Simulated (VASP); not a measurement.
```
CELL_PARAMETERS angstrom
     -1.77737     3.08604     3.72423
      1.77737    -3.08604     3.72423
      1.77737     3.08604    -3.72423
ATOMIC_POSITIONS crystal
  Al 0.50000 0.50000 0.00000
  Fe 0.00000 0.00000 0.00000
  F  0.79410 0.50000 0.29410
  F  0.20590 0.50000 0.70590
  F  0.25957 0.25957 0.00000
  F  0.74043 0.74043 0.00000
  F  0.50000 0.00000 0.50000
```

Computed with PBEsol GGA, VASP's PBE PAW potentials (set 64) (plane waves; VASP). Settings: 400 eV cut-off, 4×4×4 Γ-centred mesh, Fermi-Dirac smearing of 0.050 eV, potentials Al Fe F.

At this cut-off the stress carries a Pulay error, which pulls relaxed volumes low. The run has a spin-polarised start. With one Fe per cell the order is ferromagnetic. Other spin orders were not tried in this run.

### Question
Estimate the cell moment, energy per atom (σ→0), pressure, largest force, band gap (on the k-mesh) with the smallest direct gap where there is one.

### Answer

```
Item                                          Value
-----------------------------------  --------------
band gap (on the k-mesh)                    0.35 eV
smallest direct gap (on the k-mesh)         0.43 eV
cell moment                                 4.00 μB
energy per atom (σ→0)                -6.061 eV/atom
pressure                                 -10.32 GPa
largest force                            0.309 eV/Å
```

### Question
Give the moment on each site (PAW-sphere projection).

### Answer

```tsv
site	moment (μB)
Al1	0.01
Fe2	3.66
F3	0.06
F4	0.06
F5	0.06
F6	0.06
F7	0.00
```

The absolute energy has meaning only against runs of the same code, potentials and settings.

The structure comes from a computed database's AlFeF5 entry (Immm); how it stands against other phases isn't given here. The cell was not relaxed at this level. The k-mesh is coarse (spacing up to 0.51 per Å, 2π included), so the numbers may not be converged in it.
